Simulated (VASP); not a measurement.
Given:

```
HfC
1.0
    0.00000     2.32365     2.32365
    2.32365     0.00000     2.32365
    2.32365     2.32365     0.00000
Hf C
1 1
Direct
  0.95696   0.95696   0.04304
  0.50000   0.50000   0.50000
```

The numbers are results of PBE GGA, VASP's PBE PAW potentials (set 64) (plane waves; VASP), not measurements. Numerical set-up: 600 eV cut-off, 12×12×12 Γ-centred mesh, first-order Methfessel-Paxton smearing of 0.10 eV, potentials Hf_pv C.

**Question.** Which forces act on the atoms, in eV/Å?

**Answer.** 
```csv
atom,Fx,Fy,Fz
Hf1,0.000,0.000,1.732
C2,0.000,0.000,-1.732
```

**Question.** Give the stress tensor in GPa (positive for a compressed cell).

**Answer.** 
```
-0.60   0.00   0.00
 0.00  -0.60   0.00
 0.00   0.00  12.17
```
The pressure is its mean diagonal, 3.65 GPa.

The compound is HfC in the rock salt structure. This cell was strained or had an atom moved on purpose.
